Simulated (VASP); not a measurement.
Output of a VASP run:

### OSZICAR
```
       N       E                     dE             d eps       ncg     rms          rms(c)
DAV:   1     0.393662051309E+02    0.39366E+02   -0.56722E+03   400   0.116E+03
DAV:   2    -0.693556059636E+01   -0.46302E+02   -0.44174E+02   490   0.200E+02
DAV:   3    -0.130601037667E+02   -0.61245E+01   -0.61054E+01   700   0.566E+01
DAV:   4    -0.133174665154E+02   -0.25736E+00   -0.25721E+00   602   0.132E+01
DAV:   5    -0.133213984293E+02   -0.39319E-02   -0.39317E-02   606   0.153E+00    0.384E+00
DAV:   6    -0.130103552045E+02    0.31104E+00   -0.68550E-01   424   0.359E+00    0.284E+00
DAV:   7    -0.129786952712E+02    0.31660E-01   -0.16845E-01   588   0.191E+00    0.163E+00
DAV:   8    -0.129773523315E+02    0.13429E-02   -0.20883E-02   466   0.105E+00    0.527E-01
DAV:   9    -0.129768278442E+02    0.52449E-03   -0.19574E-03   546   0.244E-01    0.225E-01
DAV:  10    -0.129769366870E+02   -0.10884E-03   -0.21456E-04   456   0.100E-01    0.565E-02
DAV:  11    -0.129769377748E+02   -0.10877E-05   -0.11294E-05   626   0.303E-02    0.234E-02
DAV:  12    -0.129769380610E+02   -0.28623E-06   -0.24452E-06   444   0.107E-02
   1 F= -.12976938E+02 E0= -.12976938E+02  d E =-.129769E+02
       N       E                     dE             d eps       ncg     rms          rms(c)
DAV:   1    -0.130847287680E+02   -0.10779E+00   -0.14940E+00   412   0.944E+00    0.217E+00
DAV:   2    -0.130199910133E+02    0.64738E-01   -0.24920E-01   490   0.386E+00    0.906E-01
DAV:   3    -0.130102931510E+02    0.96979E-02   -0.31349E-02   452   0.111E+00    0.550E-01
DAV:   4    -0.130091355676E+02    0.11576E-02   -0.21771E-03   676   0.327E-01    0.227E-01
DAV:   5    -0.130089742036E+02    0.16136E-03   -0.54447E-04   736   0.158E-01    0.102E-01
DAV:   6    -0.130089681311E+02    0.60725E-05   -0.26053E-05   498   0.497E-02    0.385E-02
DAV:   7    -0.130089676251E+02    0.50596E-06   -0.86113E-06   552   0.195E-02
   2 F= -.13008968E+02 E0= -.13008968E+02  d E =-.320296E-01
       N       E                     dE             d eps       ncg     rms          rms(c)
DAV:   1    -0.130542747586E+02   -0.45307E-01   -0.74963E-01   428   0.674E+00    0.154E+00
DAV:   2    -0.130225230194E+02    0.31752E-01   -0.12511E-01   500   0.271E+00    0.655E-01
DAV:   3    -0.130174283345E+02    0.50947E-02   -0.15527E-02   452   0.775E-01    0.391E-01
DAV:   4    -0.130168641625E+02    0.56417E-03   -0.10974E-03   694   0.228E-01    0.166E-01
DAV:   5    -0.130167796931E+02    0.84469E-04   -0.26250E-04   732   0.111E-01    0.713E-02
DAV:   6    -0.130167770090E+02    0.26841E-05   -0.12566E-05   458   0.356E-02    0.293E-02
DAV:   7    -0.130167767347E+02    0.27429E-06   -0.41973E-06   438   0.143E-02
   3 F= -.13016777E+02 E0= -.13016777E+02  d E =-.398387E-01
       N       E                     dE             d eps       ncg     rms          rms(c)
DAV:   1    -0.130171963378E+02   -0.41933E-03   -0.71857E-03   420   0.655E-01    0.149E-01
DAV:   2    -0.130168919006E+02    0.30444E-03   -0.12600E-03   492   0.269E-01    0.652E-02
DAV:   3    -0.130168420260E+02    0.49875E-04   -0.15442E-04   444   0.803E-02    0.369E-02
DAV:   4    -0.130168363086E+02    0.57174E-05   -0.10492E-05   698   0.226E-02    0.158E-02
DAV:   5    -0.130168354359E+02    0.87261E-06   -0.21770E-06   498   0.109E-02
   4 F= -.13016835E+02 E0= -.13016835E+02  d E =-.398974E-01
```

**OUTCAR**
```
------------------------ aborting loop because EDIFF is reached ----------------------------------------
  FORCE on cell =-STRESS in cart. coord.  units (eV):
  Direction    XX          YY          ZZ          XY          YZ          ZX
  --------------------------------------------------------------------------------------
  Total        0.0035576      0.0035576      0.0035576     -0.0000000     -0.0000000      0.0000000
  in kB        0.1322539      0.1322539      0.1322539     -0.0000000     -0.0000000      0.0000000
  external PRESSURE =       0.1322539 kB  Pullay stress =       0.0000000 kB
  volume of cell :       43.10
      direct lattice vectors                 reciprocal lattice vectors
    -0.000000000  2.782753838  2.782753838    -0.179678128  0.179678128  0.179678128
     2.782753838  0.000000000  2.782753838     0.179678128 -0.179678128  0.179678128
     2.782753838  2.782753838  0.000000000     0.179678128  0.179678128 -0.179678128
 POSITION                                       TOTAL-FORCE (eV/Angst)
 -----------------------------------------------------------------------------------
      1.39138      1.39138      1.39138        -0.000000     -0.000000     -0.000000
      4.17413      4.17413      4.17413         0.000000      0.000000      0.000000
     -0.00000      2.78275      2.78275         0.000000      0.000000     -0.000000
 -----------------------------------------------------------------------------------
    total drift:                                0.000000      0.000000      0.000000
  FREE ENERGIE OF THE ION-ELECTRON SYSTEM (eV)
  ---------------------------------------------------
  free  energy   TOTEN  =       -13.0168354359 eV

  energy  without entropy=      -13.0168354359  energy(sigma->0) =      -13.01683544

 reached required accuracy - stopping structural energy minimisation
```
(Selected blocks of OUTCAR.)

**POSCAR**
```
Li2S
1
    0.0000000000     2.8600000000     2.8600000000
    2.8600000000     0.0000000000     2.8600000000
    2.8600000000     2.8600000000     0.0000000000
Li S
2 1
Direct
  0.2500000000   0.2500000000   0.2500000000
  0.7500000000   0.7500000000   0.7500000000
  0.0000000000   0.0000000000   0.0000000000
```

### Question
Reconstruct the remaining input files.

### Answer
One answer among several that fit: the input of the run itself, LDA (Ceperley-Alder, Perdew-Zunger), plane waves, VASP's LDA PAW potentials (set 64).

**KPOINTS**
```
Automatic mesh
0
Gamma
7 7 7
0 0 0
```

### INCAR
```
# general
SYSTEM = Li2S
PREC   = Accurate
ENCUT  = 520
LREAL  = .FALSE.
LASPH  = .TRUE.

# electronic loop
EDIFF  = 1E-6
NELM   = 100
ALGO   = Normal

# smearing
ISMEAR = 0
SIGMA  = 0.05

# ions
IBRION = 2
NSW    = 60
ISIF   = 3
EDIFFG = -0.01

# output
LWAVE  = .FALSE.
LCHARG = .FALSE.
```

POTCAR, in this order: Li_sv S (LDA.64 set). Program: vasp_std.

Energy and stress use the plane-wave basis of the starting cell.

The compound is Li2S in the antifluorite structure. This run relaxes it. Symmetry was kept, so distortions that lower it aren't found.
